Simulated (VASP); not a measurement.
A cell of Pd (fcc) near equilibrium:

```
Pd
1.0
    0.00000     1.96907     1.96907
    1.96907     0.00000     1.96907
    1.96907     1.96907     0.00000
Pd
1
Direct
  0.00000   0.00000   0.00000
```

All values below come from PBE GGA, VASP's PBE PAW potentials (set 64) (plane waves; VASP).

```csv
run,ΔE (meV/atom),σxx,σyy,σzz,"largest shear component, with its sign (GPa)",largest force (eV/Å)
as it is,0.0,0.54,0.54,0.54,0.00,0.000
after one change,10.5,6.96,5.82,5.82,0.00,0.000
```
Stress is in GPa, positive when the cell is compressed.

Q: Name the change that produced these shifts.
A. uniaxial strain of -3.0 % along x
B. biaxial strain of -0.5 % in the xy plane
C. uniaxial strain of +3.0 % along y
D. biaxial strain of -2.0 % in the yz plane

A: A, uniaxial strain of -3.0 % along x

The compound is Pd in the fcc structure.
